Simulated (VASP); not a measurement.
Method: PBEsol GGA, VASP's PBE PAW potentials (set 64) (plane waves; VASP 6.6.1).

VASP ran on this input.

### POSCAR
```
InAs
1
    0.0000000000     3.0149366322     3.0149366322
    3.0149366322     0.0000000000     3.0149366322
    3.0149366322     3.0149366322     0.0000000000
In As
1 1
Direct
  0.0000000000   0.0000000000   0.0000000000
  0.2500000000   0.2500000000   0.2500000000
```

### KPOINTS
```
Automatic mesh
0
gamma
  10 10 10
```

### INCAR
```
SYSTEM = InAs
PREC = Accurate
ENCUT = 520
EDIFF = 1E-7
NELM = 100
ALGO = Normal
LREAL = .FALSE.
LASPH = .TRUE.
ISMEAR = 1
SIGMA = 0.1
GGA = PS
LMAXMIX = 4
LWAVE = .FALSE.
LCHARG = .FALSE.
ISIF = 2
```

POTCAR, in this order: In_d As (PBE.64 set). Program: vasp_std.

Unless said otherwise, spin-orbit coupling is left out, though it shifts the bands of the heavy elements here.

Problem. Predict the energy per atom (σ→0), pressure, band gap (on the k-mesh).

Solution. 
The energy per atom (σ→0) is -4.240 eV/atom. The band gap (on the k-mesh) comes out as none (metal, semimetal or under 0.01 eV) and the pressure is 1.79 GPa.

**OSZICAR**
```
...
DAV:   8    -0.848013333317E+01    0.16880E-02   -0.13723E-02  1523   0.170E+00    0.229E-01
DAV:   9    -0.848036181361E+01   -0.22848E-03   -0.10662E-03  1531   0.390E-01    0.123E-01
DAV:  10    -0.848041809192E+01   -0.56278E-04   -0.13618E-04  1829   0.180E-01    0.783E-02
DAV:  11    -0.848043257257E+01   -0.14481E-04   -0.63343E-05  1332   0.127E-01    0.612E-02
DAV:  12    -0.848043291686E+01   -0.34429E-06   -0.79481E-06  1272   0.252E-02    0.981E-03
DAV:  13    -0.848043296576E+01   -0.48896E-07   -0.15777E-06  1517   0.843E-03    0.585E-03
DAV:  14    -0.848043291264E+01    0.53116E-07   -0.82035E-08   929   0.283E-03
   1 F= -.84804329E+01 E0= -.84805217E+01  d E =0.266420E-03
```

The compound is InAs in the zinc blende structure. This cell is one point of a volume scan, at 0.97 of the reference volume.
